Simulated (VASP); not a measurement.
Here is the system:

```xyz
2
Lattice="0.0000 2.1671 2.1671 2.1671 0.0000 2.1671 2.1671 2.1671 0.0000" Properties=species:S:1:pos:R:3 pbc="T T T"
Ti     0.0000     0.0000     0.0000
C      2.3671     2.1671     2.1671
```

Calculation: PBE GGA, VASP's PBE PAW potentials (set 64) (plane waves; VASP 6.6.1). Run with 600 eV cut-off, 14×14×14 Γ-centred mesh, first-order Methfessel-Paxton smearing of 0.10 eV, potentials Ti_sv C.

Task: Give the force on each atom (eV/Å).

Result: 
```csv
atom,Fx,Fy,Fz
Ti1,1.974,0.000,0.000
C2,-1.974,0.000,0.000
```

Task: Give the stress tensor in GPa (positive for a compressed cell).

Result: 
```
13.12   0.00   0.00
 0.00   0.53   0.00
 0.00   0.00   0.53
```
The pressure is its mean diagonal, 4.72 GPa.

The compound is TiC in the rock salt structure. This cell was strained or had an atom moved on purpose.
